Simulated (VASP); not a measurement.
# Cu3F (P6/mmm) in VASP: a series of runs

One crystal, Cu3F, is run at these levels: PBE, r2SCAN+rVV10+U; tasks: relaxation of cell and atoms, single point.

Program: VASP 6.6.1. These are calculated values, not measurements. Logs are shortened: lines on timing, memory, paths and dates and some standing lists are left out, and cuts for length are marked.

## (1) The crystal as given

Symmetry: P6/mmm, No. 191, hexagonal system. Conventional cell: a = 3.848 Å, b = 3.848 Å, c = 4.406 Å, α = 90.00°, β = 90.00°, γ = 120.00°. Cu (site symmetry -6m2) has 6 Cu at 2.22 Å as nearest neighbours. Around Cu (site symmetry 6/mmm) lie 2 F at 2.20 Å and 6 Cu at 2.22 Å. F (site symmetry 6/mmm) has 2 Cu at 2.20 Å as nearest neighbours.

The cell was built by a generator and needn't be a form met in nature.

## (2) Relaxation of cell and atoms, PBE

The input, INCAR:

```
SYSTEM = Cu3F
PREC     = Accurate       ! precision mode
ENCUT    = 600            ! plane-wave cutoff, eV
EDIFF    = 1E-6           ! SCF threshold, eV
ISMEAR   = 0              ! smearing method
SIGMA    = 0.05           ! smearing width, eV
LREAL    = .False.        ! projectors in reciprocal space
LASPH    = .True.         ! aspherical terms in the spheres
NELM     = 100            ! most SCF steps
ALGO     = Normal         ! electronic algorithm
ISIF     = 3              ! what is computed and relaxed
LWAVE    = .False.        ! write WAVECAR
LCHARG   = .False.        ! write CHGCAR
GGA      = PE             ! functional
IBRION   = 2              ! ionic algorithm
NSW      = 40             ! ionic steps
EDIFFG   = -0.02          ! ionic threshold
```

The input, KPOINTS:

```
regular mesh
0
Gamma
  8 8 6
  0 0 0
```

The input, POSCAR:

```
Cu3F
1.0
    3.8484972100      0.0000000000      0.0000000000
   -1.9242486000      3.3328963500      0.0000000000
    0.0000000000      0.0000000000      4.4060580800
Cu F
3 1
Direct
    0.3333333300      0.6666666700      0.0000000000
    0.0000000000      0.0000000000      0.0000000000
    0.6666666700      0.3333333300      0.0000000000
    0.0000000000      0.0000000000      0.5000000000
```

Potentials or basis: VASP PAW PBE potentials, release 64 (Cu, F).

Command:

```
> cat potpaw_PBE.64/Cu/POTCAR potpaw_PBE.64/F/POTCAR > POTCAR
> mpirun -np 1 vasp_std > vasp.out
```

OUTCAR:

```text
SYSTEM = Cu3F
   PREC = Accurate
   ENCUT = 600
   EDIFF = 1E-6
   ISMEAR = 0
   LREAL = .False.
   LASPH = .True.
   NELM = 100
   ISIF = 3
   GGA = PE
   IBRION = 2
   NSW = 40
   EDIFFG = -0.02

 ion  position               nearest neighbor table
   1  0.333  0.667  0.000-   2 2.22   3 2.22   3 2.22   2 2.22   2 2.22   3 2.22
   2  0.000  0.000  0.000-   4 2.20   4 2.20   1 2.22   3 2.22   1 2.22   3 2.22   3 2.22   1 2.22

   3  0.667  0.333  0.000-   2 2.22   1 2.22   1 2.22   2 2.22   2 2.22   1 2.22
   4  0.000  0.000  0.500-   2 2.20   2 2.20

  LATTYP: Found a hexagonal cell.
 ALAT       =     3.8484972100
 C/A-ratio  =     1.1448775560

  Lattice vectors:

 A1 = (   3.8484972100,   0.0000000000,   0.0000000000)
 A2 = (  -1.9242486000,   3.3328963500,   0.0000000000)
 A3 = (   0.0000000000,   0.0000000000,   4.4060580800)

Analysis of symmetry for initial positions (statically):
=====================================================================
 Subroutine PRICEL returns:
 Original cell was already a primitive cell.

 Routine SETGRP: Setting up the symmetry group for a
 hexagonal supercell.

 Subroutine GETGRP returns: Found 24 space group operations
 (whereof 24 operations were pure point group operations)
 out of a pool of 24 trial point group operations.

The static configuration has the point symmetry D_6h.

Analysis of symmetry for dynamics (positions and initial velocities):
=====================================================================
 Subroutine PRICEL returns:
 Original cell was already a primitive cell.

 Routine SETGRP: Setting up the symmetry group for a
 hexagonal supercell.

 Subroutine GETGRP returns: Found 24 space group operations
 (whereof 24 operations were pure point group operations)
 out of a pool of 24 trial point group operations.

The dynamic configuration has the point symmetry D_6h.

 Subroutine INISYM returns: Found 24 space group operations
 (whereof 24 operations are pure point group operations),
 and found     1 'primitive' translations

----------------------------------------------------------------------------------------

                                     Primitive cell

  volume of cell :      56.5149

  direct lattice vectors                    reciprocal lattice vectors
     3.848497210  0.000000000  0.000000000     0.259841685  0.150019666  0.000000000
    -1.924248600  3.332896350  0.000000000     0.000000000  0.300039334  0.000000000
     0.000000000  0.000000000  4.406058080     0.000000000  0.000000000  0.226960240

  length of vectors
     3.848497210  3.848497207  4.406058080     0.300039333  0.300039334  0.226960240

  position of ions in fractional coordinates (direct lattice)
     0.333333330  0.666666670  0.000000000
     0.000000000  0.000000000  0.000000000
     0.666666670  0.333333330  0.000000000
     0.000000000  0.000000000  0.500000000

  ion indices of the primitive-cell ions
   primitive index   ion index
                 1           1
                 2           2
                 3           3
                 4           4

----------------------------------------------------------------------------------------

 KPOINTS: regular mesh

Automatic generation of k-mesh.
 Grid dimensions read from file:
 generate k-points for:    8    8    6

 Generating k-lattice:

  Cartesian coordinates                     Fractional coordinates (reciprocal lattice)
     0.032480211  0.018752458  0.000000000     0.125000000  0.000000000  0.000000000
     0.000000000  0.037504917  0.000000000     0.000000000  0.125000000  0.000000000
     0.000000000  0.000000000  0.037826707     0.000000000  0.000000000  0.166666667

  Length of vectors
     0.037504917  0.037504917  0.037826707

  Shift w.r.t. Gamma in fractional coordinates (k-lattice)
     0.000000000  0.000000000  0.000000000

 Subroutine IBZKPT returns following result:
 ===========================================

 Found     40 irreducible k-points:

 Following reciprocal coordinates:
            Coordinates               Weight
  0.000000  0.000000  0.000000      1.000000
  0.125000  0.000000  0.000000      6.000000
  0.250000  0.000000  0.000000      6.000000
  0.375000  0.000000  0.000000      6.000000
  0.500000  0.000000  0.000000      3.000000
  0.125000  0.125000  0.000000      6.000000
[... 16 lines left out ...]
  0.250000  0.000000  0.333333     12.000000
  0.375000  0.000000  0.333333     12.000000
 [... further k-points ...]
   k-points           NKPTS =     40   k-points in BZ     NKDIM =     40   number of bands    NBANDS=     24
   number of dos      NEDOS =    301   number of ions     NIONS =      4
   total plane-waves  NPLWV =  36864
   dimension x,y,z NGX =    32 NGY =   32 NGZ =   36
   dimension x,y,z NGXF=    64 NGYF=   64 NGZF=   72
   ions per type =               3   1
   NGX,Y,Z   is equivalent  to a cutoff of  13.82, 13.82, 13.58 a.u.
   NGXF,Y,Z  is equivalent  to a cutoff of  27.65, 27.65, 27.17 a.u.
 SYSTEM =  Cu3F
   PREC   = accura    normal or accurate (medium, high low for compatibility)
   ISTART =      0    job   : 0-new  1-cont  2-samecut
   ICHARG =      2    charge: 1-file 2-atom 10-const
   ISPIN  =      1    spin polarized calculation?
   LNONCOLLINEAR =      F non collinear calculations
   LSORBIT =      F    spin-orbit coupling
   LASPH  =      T    aspherical Exc in radial PAW
   ENCUT  =  600.0 eV  44.10 Ry    6.64 a.u.   7.69  7.69  8.80*2*pi/ulx,y,z
   NELM   =    100;   NELMIN=  2; NELMDL= -5     # of ELM steps
   EDIFF  = 0.1E-05   stopping-criterion for ELM
   LREAL  =      F    real-space projection
   EDIFFG = -.2E-01   stopping-criterion for IOM
   NSW    =     40    number of steps for IOM
   IBRION =      2    ionic relax: 0-MD 1-quasi-New 2-CG
   NFREE  =      1    steps in history (QN), initial steepest desc. (CG)
   ISIF   =      3    stress and relaxation
   ISYM   =      2    0-nonsym 1-usesym 2-fastsym
   POTIM  = 0.5000    time-step for ionic-motion
   TEBEG  =    0.0;   TEEND  =   0.0 temperature during run
   PSTRESS=    0.0 pullay stress
   NELECT =      40.0000    total number of electrons
   NUPDOWN=      -1.0000    fix difference up-down
   EMIN   =  10.00;   EMAX   =-10.00  energy-range for DOS
   EFERMI =   0.00;   METHOD = LEGACY
   ISMEAR =     0;   SIGMA  =   0.05  broadening in eV -4-tet -1-fermi 0-gaus
   EFERMI_NEDOS =   21; number of points for ismear=-14 and -15
   IALGO  =     38    algorithm
   IMIX   =      4    mixing-type and parameters
     AMIX     =   0.40;   BMIX     =  1.00
     AMIX_MAG =   1.60;   BMIX_MAG =  1.00
  volume/ion in A,a.u.               =      14.13        95.35
  Fermi-wavevector in a.u.,A,eV,Ry     =   1.458950  2.757016 28.960481  2.128535
  Thomas-Fermi vector in A             =   2.575574
   LORBIT       =      0    0 simple, 1 ext, 2 COOP (PROOUT), +10 PAW based schemes
   GGA     = PE    functional components
   LHFCALC =     F    Hartree Fock is set to
   AEXX    =    0.0000 exact exchange contribution
   IVDW    =     0    specifies the selected vdW correction
   LEPSILON=     F    determine dielectric tensor
   LRPA    =     F    only Hartree local field effects (RPA)
 conjugate gradient relaxation of ions
 non-spin polarized calculation
 Gauss-broadening in eV      SIGMA  =   0.05
  energy-cutoff  :      600.00
  volume of cell :       56.51
 maximum number of plane-waves:      1914
 NGX is ok and might be reduce to    32

--------------------------------------- Ionic step        1  -------------------------------------------

 number of electron      40.0000003 magnetization

 Free energy of the ion-electron system (eV)
  ---------------------------------------------------
  ext. energy  EPLUGINS =         0.00000000
  ---------------------------------------------------
  free energy    TOTEN  =       -11.76371861 eV

  energy without entropy =      -11.76217264  energy(sigma->0) =      -11.76294563

------------------------ aborting loop because EDIFF is reached ----------------------------------------

  FORCE on cell =-STRESS in cart. coord.  units (eV):
  Direction    XX          YY          ZZ          XY          YZ          ZX
  --------------------------------------------------------------------------------------
  -------------------------------------------------------------------------------------
  Total       13.7326443     13.7326443     -2.5097797      0.0000000     -0.0000000      0.0000000
  in kB      389.3153730    389.3153730    -71.1513229      0.0000006     -0.0000000      0.0000000
  external PRESSURE =     235.8264744 kB  Pullay stress =       0.0000000 kB
[... 95 lines left out ...]
  FREE ENERGIE OF THE ION-ELECTRON SYSTEM (eV)
  ---------------------------------------------------
  free  energy   TOTEN  =       -13.0507257525 eV

  energy  without entropy=      -13.0484479353  energy(sigma->0) =      -13.04958684

 E-fermi :   2.6092     XC(G=0): -10.0224

 val. band max:        2.5997187318   @ k =   0.1250   0.1250   0.3333
 cond. band min:       2.6206280253   @ k =   0.2500   0.0000   0.3333
 fundamental gap:      0.0209092935
 Fermi energy:         2.6091733955

 k-point     1 :       0.0000    0.0000    0.0000
  band No.  band energies     occupation
      1     -20.2808      2.00000
      2      -3.2507      2.00000
      3      -2.8078      2.00000
      4      -1.5297      2.00000
      5      -1.5297      2.00000
      6      -0.2314      2.00000
[... 637 lines left out ...]
     23       6.6478      0.00000
     24       8.9618      0.00000

 [... further k-points ...]

[... ionic steps 4 to 7 ...]

--------------------------------------- Ionic step        8  -------------------------------------------

 number of electron      40.0000018 magnetization

------------------------ aborting loop because EDIFF is reached ----------------------------------------

  FORCE on cell =-STRESS in cart. coord.  units (eV):
  Direction    XX          YY          ZZ          XY          YZ          ZX
  --------------------------------------------------------------------------------------
  -------------------------------------------------------------------------------------
  Total        0.3410723      0.3410723      0.0431579      0.0000000      0.0000000      0.0000000
  in kB        8.6510502      8.6510502      1.0946688      0.0000000      0.0000000      0.0000000
  external PRESSURE =       6.1322564 kB  Pullay stress =       0.0000000 kB
[... 61 lines left out ...]
  energy  without entropy=      -13.1936040796  energy(sigma->0) =      -13.19591850

--------------------------------------- Ionic step       10  -------------------------------------------

 number of electron      40.0000016 magnetization

 Free energy of the ion-electron system (eV)
  ---------------------------------------------------
  ext. energy  EPLUGINS =         0.00000000
  ---------------------------------------------------
  free energy    TOTEN  =       -13.19940455 eV

  energy without entropy =      -13.19478365  energy(sigma->0) =      -13.19709410

 E-fermi :   2.4950     XC(G=0):  -9.9595

 val. band max:        2.4834277906   @ k =   0.1250   0.1250   0.3333
 cond. band min:       2.5037621648   @ k =   0.2500   0.0000   0.3333
 fundamental gap:      0.0203343742
 Fermi energy:         2.4949636404

 k-point     1 :       0.0000    0.0000    0.0000
  band No.  band energies     occupation
      1     -20.3147      2.00000
      2      -3.3000      2.00000
      3      -2.8393      2.00000
      4      -1.5713      2.00000
      5      -1.5713      2.00000
      6      -0.3002      2.00000
[... 637 lines left out ...]
     23       6.5404      0.00000
     24       8.8293      0.00000

 [... further k-points ...]

------------------------ aborting loop because EDIFF is reached ----------------------------------------

  FORCE on cell =-STRESS in cart. coord.  units (eV):
  Direction    XX          YY          ZZ          XY          YZ          ZX
  --------------------------------------------------------------------------------------
  -------------------------------------------------------------------------------------
  Total        0.0096990      0.0096990     -0.0595588      0.0000000     -0.0000000     -0.0000000
  in kB        0.2440089      0.2440089     -1.4983951      0.0000000     -0.0000000     -0.0000000
  external PRESSURE =      -0.3367924 kB  Pullay stress =       0.0000000 kB
[... 19 lines left out ...]
  FREE ENERGIE OF THE ION-ELECTRON SYSTEM (eV)
  ---------------------------------------------------
  free  energy   TOTEN  =       -13.1994045513 eV

  energy  without entropy=      -13.1947836498  energy(sigma->0) =      -13.19709410

 reached required accuracy - stopping structural energy minimisation
```

It took 10 min on 1 thread of AMD EPYC 7R13 (Zen 3), shared host; peak memory 0.19 GiB.

What came out:

```yaml
Free_energy: -13.1994 eV
Relaxed_volume: 15.92 Å³/atom
Relaxed_cell: a = 4.305 Å, b = 4.305 Å, c = 3.968 Å, α = 90.00°, β = 90.00°, γ = 120.00°
Space_group_after_relaxing_to_0.05_Å: P6/mmm (No. 191)
Energy_gained_by_relaxing: 358.9 meV/atom
Ionic_steps: 10
Pressure_after_relaxing: 0.0 GPa
Band_gap_on_the_k_mesh: none (metal or under the smearing width)
```

Stress tensor (GPa, compression positive):
```
 0.02  0.00  0.00
 0.00  0.02  0.00
 0.00  0.00 -0.15
```

The path:
```tsv
step	energy change (eV)	largest force (eV/Å)	pressure (GPa)	volume (Å³)
1	0.0000	0.0000	23.58	56.51
2	-1.1289	0.0000	-7.81	74.46
3	-1.2870	0.0000	-2.77	68.13
4	-1.2879	0.0000	-2.95	68.44
5	-1.3868	0.0000	-1.69	66.02
6	-1.4321	0.0000	-0.17	63.77
7	-1.4341	0.0000	0.83	62.91
8	-1.4346	0.0000	0.61	63.17
9	-1.4345	0.0000	0.41	63.27
10	-1.4357	0.0000	-0.03	63.68
```

Final structure:
```cif
data_structure
_symmetry_space_group_name_H-M 'P 1'
_symmetry_Int_Tables_number 1
_cell_length_a 4.3048
_cell_length_b 4.3048
_cell_length_c 3.9683
_cell_angle_alpha 90.000
_cell_angle_beta 90.000
_cell_angle_gamma 120.000
_cell_volume 63.68
loop_
_atom_site_label
_atom_site_type_symbol
_atom_site_fract_x
_atom_site_fract_y
_atom_site_fract_z
_atom_site_occupancy
Cu1 Cu 0.33333 0.66667 0.00000 1
Cu2 Cu 0.00000 0.00000 0.00000 1
Cu3 Cu 0.66667 0.33333 0.00000 1
F1 F 0.00000 0.00000 0.50000 1
```

Caveat: the run has no spin polarisation; semilocal functionals often make such compounds metallic where correlation or magnetic order opens a gap, which also shifts bond lengths.

## (3) Single point, r2SCAN+rVV10+U

The input, run.py:

```python
from ase.calculators.vasp import Vasp
from ase.dft.bandgap import bandgap
from ase.spacegroup import crystal

atoms = crystal(
    ['Cu', 'Cu', 'F'],
    basis=[[0.3333333333, 0.6666666667, 0.0], [0.0, 0.0, 0.0], [0.0, 0.0, 0.5]],
    spacegroup=191,
    setting=1,
    cellpar=[3.84849721, 3.84849721, 4.40605808, 90.0, 90.0, 120.0],
    primitive_cell=True,
)
calc = Vasp(
    directory='calc',
    xc='r2scan+rvv10',
    pp='PBE',
    setups='minimal',
    prec='Accurate',
    encut=500,
    ediff=0.001,
    ismear=-5,
    sigma=0.02,
    lreal=False,
    lasph=True,
    nelm=100,
    algo='Normal',
    isif=2,
    lwave=False,
    lcharg=True,
    lmaxmix=4,
    ldautype=2,
    ldauprint=1,
    lmixtau=True,
    lelf=True,
    lvhar=True,
    isym=1,
    ldau_luj={'Cu': {'L': 2, 'U': 5.3, 'J': 0}},
    kpts=[8, 8, 6],
    gamma=True,
    nbands=28,
)
atoms.calc = calc

print('energy (eV):', atoms.get_potential_energy())
print('free energy (eV):', atoms.get_potential_energy(force_consistent=True))
print('forces (eV/A):')
print(atoms.get_forces())
print('stress (eV/A^3, Voigt):', atoms.get_stress())
print('Fermi level (eV):', calc.get_fermi_level())
gap, top, bottom = bandgap(calc)
print('band gap (eV):', gap, 'from (spin, k, band)', top, 'to', bottom)
```

Potentials or basis: VASP PAW PBE potentials, release 64 (Cu, F).

Command:

```
> python run.py
```

Wall time 3.7 min (1 thread of AMD EPYC 7R13 (Zen 3), shared host); peak memory 0.27 GiB.

These settings aren't checked as converged (typed here: EDIFF = 0.001; ISMEAR = -5; SIGMA = 0.02; ISYM = 1): the numbers below hold their error.

Results:

| Property | Result |
| --- | --- |
| Free energy | -28.7452 eV |
| Pressure | 11.6 GPa |
| Band gap on the k mesh | none (metal or under the smearing width) |

Caveat: the PAW data sets were made with another functional, which shifts forces and pressure a little; the run has no spin polarisation; U without spin polarisation on a metal has little footing.

## (4) For comparison

An earlier run on the cell as given: functional PBE; potentials or basis VASP PAW PBE potentials, release 64 (Cu, F); cutoff 520 eV; k mesh 8 × 8 × 6; occupations fermi-dirac, width 0.05 eV; no spin polarisation.

- Pressure: 23.5 GPa
- Band gap on the k mesh: none (metal or under the smearing width)
